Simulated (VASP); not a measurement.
InGe2O2: single point with PBE

Crystal: InGe2O2.

```
In Ge O
1.0
     6.21281    0.00000    0.00000
     0.00000    6.21281    0.00000
     0.00000    0.00000    5.58582
In Ge O
2 4 4
Direct
  0.00000 0.00000 0.50000
  0.50000 0.50000 0.50000
  0.00000 0.00000 0.00000
  0.50000 0.50000 0.00000
  0.00000 0.50000 0.00000
  0.50000 0.00000 0.00000
  0.24998 0.74998 0.00000
  0.75002 0.25002 0.00000
  0.74998 0.75002 0.00000
  0.25002 0.24998 0.00000
```

The cell was generated, and may not be a known phase.

```yaml
Program: VASP 6.6.1
Task: single point
Functional: PBE
Potentials_or_basis: VASP PAW PBE potentials, release 64 (In_d, Ge_d, O)
Cutoff: 520 eV
k_mesh: 4 × 4 × 2
Occupations: gaussian, width 0.1 eV
Spin: no spin polarisation
Dipole_correction: no
Further_INCAR_settings: ALGO = Normal; EDIFF = 1e-06; NBANDS = 64
```

* Pressure: 0.1 GPa
* Band gap on the k mesh: zero (bands 53 and 54 overlap by 1.43 eV)

Stress tensor (GPa, compression positive):
```
 0.17  0.00  0.00
 0.00  0.17  0.00
 0.00  0.00 -0.10
```

Levels at points of the mesh, in eV from the Fermi level:
```tsv
k point	band 49	band 50	band 51	band 52	band 53	band 54	band 55	band 56	band 57	band 58
(0.00, 0.00, 0.00)	-3.02	-2.62	-1.69	-0.13	-0.13	0.21	0.46	0.65	1.60	2.23
(0.50, 0.00, 0.00)	-2.05	-2.05	-0.98	-0.98	-0.60	-0.60	1.33	1.33	1.35	1.35
(0.50, 0.50, 0.00)	-1.01	-1.01	-0.41	-0.41	-0.09	-0.09	0.17	0.17	1.44	1.44
(0.00, 0.00, 0.50)	-2.65	-2.64	-0.22	0.07	0.83	1.28	1.28	1.52	1.52	1.54
(0.50, 0.00, 0.50)	-2.29	-2.29	-1.91	-1.91	0.12	0.12	1.84	1.84	2.68	2.68
(0.50, 0.50, 0.50)	-1.15	-1.15	-0.70	-0.70	-0.06	-0.06	2.80	2.80	3.38	3.38
```

It took 2.3 min on 1 thread of AMD EPYC 9R45 96-Core Processor (Zen 5), on a shared host, peak memory 0.34 GiB.

Caveat: the k points lie up to 0.56 Å⁻¹ apart, too coarse for converged energies and pressures of a metal; spin-orbit coupling is left out, which moves the levels of the heavy elements.
